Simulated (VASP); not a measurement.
## CrN (relaxed from the CsCl type structure, space group Pm-3m): computed properties

These are r2SCAN meta-GGA, VASP's PBE PAW potentials (set 64) (plane waves; VASP) values and carry that method's errors.

```
Quantity                                                              Result
----------------------------------  ----------------------------------------
space group                                                      Pm-3m (221)
cell                                a = b = c = 2.4849 Å, α = β = γ = 90.00°
volume per atom                                                 7.67 Å³/atom
band gap (over mesh and band path)  none (metal, semimetal or under 0.01 eV)
density                                                           7.14 g/cm³
```

```xyz
2
Lattice="2.4849 0.0000 0.0000 0.0000 2.4849 0.0000 0.0000 0.0000 2.4849" Properties=species:S:1:pos:R:3 pbc="T T T"
Cr     0.0000     0.0000     0.0000
N      1.2425     1.2425     1.2425
```

The structure was generated: CrN was put into the CsCl type type (Pm-3m), which need not be its known phase. It was relaxed first, which changed the volume by -25 %. Symmetry was kept, so distortions that lower it aren't found. No magnetic moments were set on Cr, so a magnetic state with another volume or lower energy isn't ruled out.
